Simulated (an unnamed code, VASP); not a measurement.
# BNCl2 (Cl-BN-Cl chair 3 layers, AA): VASP beside the unnamed code

Wanted: the spread between two codes on one cell, functional and k mesh. The structure shown is the end of the unnamed-code relaxation below.

Calculated with the unnamed code; plane waves, with VASP 6.6.1 beside it; single point at PBEsol with D3(BJ).

## Step 1: The starting structure

The cell holds 12 atoms: 6 Cl, 3 N and 3 B. Its edges and angles: a = 2.916 Å, b = 2.916 Å, c = 68.020 Å, α = 90.0°, β = 90.0°, γ = 120.0°. Vacuum lies along c.

## Step 2: unnamed code: relaxation, PBEsol with D3(BJ)

The unnamed code runs on its default PAW (the set named soft_2) files.

This run makes the geometry at which the two programs are then compared.

input.yaml reads:

```yaml
crystal:
  lattice:
    - [2.5575, 0.0, 0.0]
    - [-1.27875, 2.2148599702, 0.0]
    - [0.0, 0.0, 68.0199999986]
  atoms:
    - { symbol: Cl, position: [0.6666666667, 0.3333333333, 0.3638635695] }
    - { symbol: "N", position: [0.6666666667, 0.3333333333, 0.3892972655] }
    - { symbol: B, position: [0.3333333333, 0.6666666667, 0.3968930707] }
    - { symbol: Cl, position: [0.3333333333, 0.6666666667, 0.4242379692] }
    - { symbol: Cl, position: [0.6666666667, 0.3333333333, 0.4698128002] }
    - { symbol: "N", position: [0.6666666667, 0.3333333333, 0.4952464961] }
    - { symbol: B, position: [0.3333333333, 0.6666666667, 0.5028423013] }
    - { symbol: Cl, position: [0.3333333333, 0.6666666667, 0.5301871998] }
    - { symbol: Cl, position: [0.6666666667, 0.3333333333, 0.5757620308] }
    - { symbol: "N", position: [0.6666666667, 0.3333333333, 0.6011957267] }
    - { symbol: B, position: [0.3333333333, 0.6666666667, 0.6087915319] }
    - { symbol: Cl, position: [0.3333333333, 0.6666666667, 0.6361364305] }
  periodic: [true, true, false]
kpoints:
  mp_grid: { grid: [12, 12, 1] }
hamiltonian:
  xc: pbesol
  dispersion: d3bj
scf:
  occupations: { method: fermi_dirac, width: 0.05 }
  convergence: { dr2_threshold: 1.0e-09 }
relax:
  f_tol: 0.004
  max_steps: 90
  cell: {}
output:
  write_potential: true
  write_density: true
  volumetric_format: npy
```

Command:

```bash
$ dft run input.yaml --threads 4 --pin off --max-ram 6144MiB --backend cpu --events-out ev --progress --plain --runs-dir out
```

Numbers of over 12 decimals in the logs are rounded to 6 here.

What it wrote:

```text
Warning: relax.cell: scf.convergence.dr2_threshold = 1e-9 eV is looser than the 1.47530632227e-10 eV advised for a relaxation that steers and ends on the stress (1e-10 eV for each atom of the cell: 12, times the square of relax.cell.stress_2d_tol = 0.05 N/m over 28.5 Å (the atoms' height at the walk's start and 5 Å past either face), 1.753e-2 GPa, over a crystal's default 0.05). What an SCF threshold leaves in a stress goes as its square root, and in the free energy as the threshold itself, and one threshold admits the most on a small cell: [figures from the program's tests cut] Set scf.convergence.dr2_threshold to 1.47530632227e-10 eV or tighter. [rest of the remark cut]
Engine: dft, x86_64-unknown-linux-gnu
Pseudopotentials: kind: paw
Pseudopotential: Cl, paw, valence charge 7, recommended cutoff 420 eV (normal), Cl.paw
Pseudopotential: N, paw, valence charge 5, recommended cutoff 420 eV (normal), N.paw
Pseudopotential: B, paw, valence charge 3, recommended cutoff 420 eV (normal), B.paw
Functional definition: PBEsol
  exchange = pbesol_x
  correlation = pbesol_c
Crystal: 12 atoms, lattice volume = 385.300 Å³
Basis set: ecut = 420 eV, 7697 PW (Γ), exchange–correlation on 36×36×960 points (8 copies of the dense FFT grid, shifted against one another)
Bands: 45, of which v1, the nominal top of the filled ones, is band 33 counted from 1 (32 counted from 0)
Symmetry: 6 space group operations
Space group: P3m1 (ITA 156), of the structure as read, at distance tolerance 7.3e-5 Å
k-points: 19 of 144 (time reversal used)
Non-local potential: Cl, projectors of the file, l = 0: 2, l = 1: 2, l = 2: 2
Non-local potential: N, projectors of the file, l = 0: 2, l = 1: 2, l = 2: 1
Non-local potential: B, projectors of the file, l = 0: 2, l = 1: 2, l = 2: 1
PAW form: soft (Blöchl's): semilocal exchange-correlation on the pseudo side does not see the compensation charge
PAW frozen core: Cl, regenerated for the run's functional, and the local potential with it (the file was generated under x = pbe(κ = 0.804, μ = 0.219515), c = pbe(β = 0.066725))
PAW frozen core: N, regenerated for the run's functional, and the local potential with it (the file was generated under x = pbe(κ = 0.804, μ = 0.219515), c = pbe(β = 0.066725))
PAW frozen core: B, regenerated for the run's functional, and the local potential with it (the file was generated under x = pbe(κ = 0.804, μ = 0.219515), c = pbe(β = 0.066725))
PAW one-centre angular grid: Cl, 110 points (default); XC on 64 Gauss nodes
PAW one-centre angular grid: N, 110 points (default); XC on 64 Gauss nodes
PAW one-centre angular grid: B, 110 points (default); XC on 64 Gauss nodes
Initial density: superposition of atomic densities (neutral atoms: chi_scale 0, normalization atom), corrected by the library's trained network
Initial wavefunctions: pseudopotential atomic-orbital guess
Functional: x = pbesol(κ = 0.804, μ = 0.123457), c = pbesol(β = 0.046)
SCF iter   1: F=—  HF=-7963.210109 eV  |F-HF|=—  |Δ(HF+E_count)|=         —  Δρ=5.39e-2  dr2=1.34e3  ethr=1.77e-3  ⟨swp⟩=17.3  Hψ=7553  notcnv=0  defer=33
preconditioner: auto → LDOS  [metal: Δε(μ)=0.028 eV  Ē_g=13.256 eV  σ=0.050 eV  W_gap=0.14  n_scr=44 (ndim 8)  ℏωp=15.3 eV  f_vac=0.669  D(μ)=3.54/eV (n_scr^D=26)  β→1.0]
SCF iter   2: F=—  HF=-7960.258278 eV  |F-HF|=—  |Δ(HF+E_count)|=    2.95e0  Δρ=5.80e-2  dr2=1.59e2  ethr=1.77e-3  ⟨swp⟩=8.6  Hψ=3105  notcnv=0  defer=74
SCF iter   3: F=—  HF=-7955.815575 eV  |F-HF|=—  |Δ(HF+E_count)|=    4.44e0  Δρ=2.75e-2  dr2=6.60e1  ethr=1.77e-3  ⟨swp⟩=6.6  Hψ=2591  notcnv=0  defer=62
SCF iter   4: F=—  HF=-7954.526250 eV  |F-HF|=—  |Δ(HF+E_count)|=    1.29e0  Δρ=8.01e-3  dr2=3.35e0  ethr=1.77e-3  ⟨swp⟩=4.8  Hψ=2101  notcnv=0  defer=74
SCF iter   5: F=—  HF=-7954.422868 eV  |F-HF|=—  |Δ(HF+E_count)|=   1.03e-1  Δρ=2.89e-3  dr2=3.89e-1  ethr=1.77e-3  ⟨swp⟩=5.4  Hψ=1596  notcnv=0  defer=66
SCF iter   6: F=—  HF=-7954.395369 eV  |F-HF|=—  |Δ(HF+E_count)|=   2.75e-2  Δρ=7.92e-4  dr2=9.31e-3  ethr=5.89e-4  ⟨swp⟩=5.8  Hψ=1867  notcnv=0  defer=73
SCF iter   7: F=—  HF=-7954.395602 eV  |F-HF|=—  |Δ(HF+E_count)|=   2.34e-4  Δρ=3.45e-4  dr2=7.50e-4  ethr=1.41e-5  ⟨swp⟩=4.5  Hψ=2330  notcnv=0  defer=77
SCF iter   8: F=—  HF=-7954.395606 eV  |F-HF|=—  |Δ(HF+E_count)|=   3.97e-6  Δρ=1.98e-4  dr2=5.70e-4  ethr=1.14e-6  ⟨swp⟩=3.7  Hψ=2014  notcnv=0  defer=74
[...]
SCF iter   9: F=-7960.180769 eV  HF=-7960.180769 eV  |F-HF|=1.45e-8  |Δ(HF+E_count)|=  8.00e-11  Δρ=2.18e-7  dr2=1.43e-8  ethr=1.00e-12  ⟨swp⟩=2.0  Hψ=981  notcnv=0  κ⁻¹=1.8e-2(r=2)
SCF iter  10: F=-7960.180769 eV  HF=-7960.180769 eV  |F-HF|=3.49e-10  |Δ(HF+E_count)|=  1.23e-10  Δρ=4.73e-8  dr2=7.98e-11  ethr=1.00e-12  ⟨swp⟩=10.3  Hψ=5823  notcnv=0
SCF 16 converged in 10 iterations: F = -7960.180769 eV  dr2 = 7.98e-11
relax step  16: F+E_penalty+E_count = -7960.18076908 eV  Δ(F+E_penalty+E_count) = -3.710e-5 eV  max|allowed force component| = 2.135e-3 eV/Å  Δτ_max = 0.0000 Å  P = +0.003 N/m  Ω = 500.963 Å³  fix = [c, alpha, beta]  reactions: c +0.000 N/m  stress off target by 3.26e-3 N/m on what of the cell is left free  SCF on the basis re-selected at this cell (its energy is not comparable with the rows above)  (10 SCF iters)
basis re-selected at this cell: Δ(F+E_penalty+E_count) = -3.710e-5 eV, ΔP = +0.000 N/m vs the last step (what re-selecting the basis moved, of the pressure what is left beyond the Pulay correction that the steps carried, after the strain that the cell walked since its last selection, with what the two solves' SCF thresholds leave and, on support functions, any second-order correction that the steps lacked; it is no m [...]
WARN: The output density's exchange-correlation potential varies sharply where the density is thin. Do not read a vacuum level from v_tot or v_xc, or from such a field of the output density. On a cell that repeats whose density bears no net charge and no dipole along the vacuum's axis use v_es (v_loc + v_h of the components); under efield.dipole_correction with no amplitude use v_es + v_field, which holds any externa [...]
SCF converged after 10 iterations
an eigenvalue changed by more than its tolerance at an iteration that met the thresholds in force, so the SCF went on 2 times, its first undamped step at iteration 7: the last check found none over its tolerance
Free energy (F): -7960.180769 eV
Harris-Foulkes:  -7960.180769 eV  (|F-HF|=3.49e-10)
Internal energy: -7960.175280 eV  (E = F + TS)
E sigma→0 (E₀):  -7960.178024 eV
Entropy (-TS):   -0.005489 eV (-0.457 meV/atom)
Fermi energy:    -3.994534 eV
--- Per-component energies (eV) ---
  E_band       = -833.125115
  E_kinetic    = 1496.558694
  E_local      = -555870.941776  (includes V_loc(G=0)·N_el)
  E_nonlocal   = 344.196061
  E_hartree    = 277154.745447
  E_xc         = -907.434054
  E_vxc        = -1067.120428  (∫ρ·V_xc dr)
  E_paw        = -4441.152684  (= ΣΔE_a)
  E_vpaw       = -45.308476  (= ΣTr[D̂ρ^β])
  E_aug_tail   = 0.000838  (compensation charges beyond the density's cutoff)
  E_ewald      = 274264.928262
  E_disp       = -1.675092  (pairwise vdW)
  E_core_change = 0.599022  (= ΣΔE_core)
  E_smearing   = -0.005489  (= −TS)
  E_closure    = 0.000000  (closes the sum)
  Σ components = -7960.180769   (vs F -7960.180769, Δ=0.00e0)
--- Forces (eV/Å), atoms counted from 1 ---
  atom   1  Cl     0.00000000     0.00000000     0.00051298
  atom   2  N     -0.00000000    -0.00000000     0.00059153
  atom   3  B      0.00000000     0.00000000    -0.00213474
  atom   4  Cl    -0.00000000    -0.00000000     0.00096921
  atom   5  Cl     0.00000000     0.00000000    -0.00032174
  atom   6  N     -0.00000000    -0.00000000    -0.00010087
  atom   7  B      0.00000000     0.00000000    -0.00067771
  atom   8  Cl    -0.00000000    -0.00000000     0.00117822
  atom   9  Cl     0.00000000     0.00000000    -0.00133191
  atom  10  N     -0.00000000    -0.00000000    -0.00047100
  atom  11  B      0.00000000     0.00000000     0.00140100
  atom  12  Cl    -0.00000000    -0.00000000     0.00038859
  max |Σ_I F_I| component: 3.54e-6 eV/Å
--- 2D stress c σ (N/m, compression-positive) ---
        0.003259       0.000000      -0.000000
        0.000000       0.003259      -0.000000
       -0.000000      -0.000000       0.000000
  P = ½ c Tr σ = 0.0033 N/m
--- Band table (eV; the first three rows and the last of 19) ---
  k-point 0: bands = [... 29 lower, -4.4050, -4.4050, -4.0621, -3.9991, -3.9991, -3.2197, -2.6537, -2.6086, ... 8 higher]
  k-point 1: bands = [... 29 lower, -4.8421, -4.4874, -4.4631, -4.0776, -3.9199, -3.0903, -2.4853, -2.2338, ... 8 higher]
  k-point 2: bands = [... 29 lower, -5.1251, -5.0899, -4.7078, -4.2906, -3.6760, -2.9104, -2.3828, -1.5648, ... 8 higher]
  k-point 18: bands = [... 29 lower, -8.2433, -8.1509, -7.7864, -7.7622, -2.7047, -2.1863, -1.6771, 0.4698, ... 8 higher]
  the weakly bound empty levels are not read free of the cell's end (no_gap_told)
--- Relaxed structure (13 steps of the walk, 13 accepted, 3 SCFs on fresh bases) ---
  F+E_penalty+E_count = -7960.18076908 eV   max|allowed force component| = 2.135e-3 eV/Å   (the final SCF, on the basis selected at the relaxed cell)
  cell:  # Å, volume = 500.9634 Å³
    - [2.916214, 0, 0]
    - [-1.458107, 2.525515, 0]
    - [0, 0, 68.0199999986]
  atoms:
    - { symbol: Cl, position: [0.666667, 0.333333, 0.370453] }
    - { symbol: N, position: [0.666667, 0.333333, 0.396660] }
    - { symbol: B, position: [0.333333, 0.666667, 0.404001] }
    - { symbol: Cl, position: [0.333333, 0.666667, 0.429791] }
    - { symbol: Cl, position: [0.666667, 0.333333, 0.469802] }
    - { symbol: N, position: [0.666667, 0.333333, 0.495923] }
    - { symbol: B, position: [0.333333, 0.666667, 0.503284] }
    - { symbol: Cl, position: [0.333333, 0.666667, 0.529061] }
    - { symbol: Cl, position: [0.666667, 0.333333, 0.569105] }
    - { symbol: N, position: [0.666667, 0.333333, 0.595201] }
    - { symbol: B, position: [0.333333, 0.666667, 0.602645] }
    - { symbol: Cl, position: [0.333333, 0.666667, 0.628341] }
```

Wall time 2 min (4 threads of AMD EPYC 9R14 (Zen 4), shared host); peak memory 1.1 GiB.

[end of part 1 of 2]

[Lines on the potential files, build, host, timing and source positions are cut from VASP's logs without a mark.]

[Logs are printed without paths, hosts, clocks, repeated set-up lines and the standing remarks that a program may print on its own settings, such as how far it seeks lower states.]

[Hosts, paths, dates, database ids (printed as entryN), source tags and the programs' standing remarks are cut or masked in the printed files.]
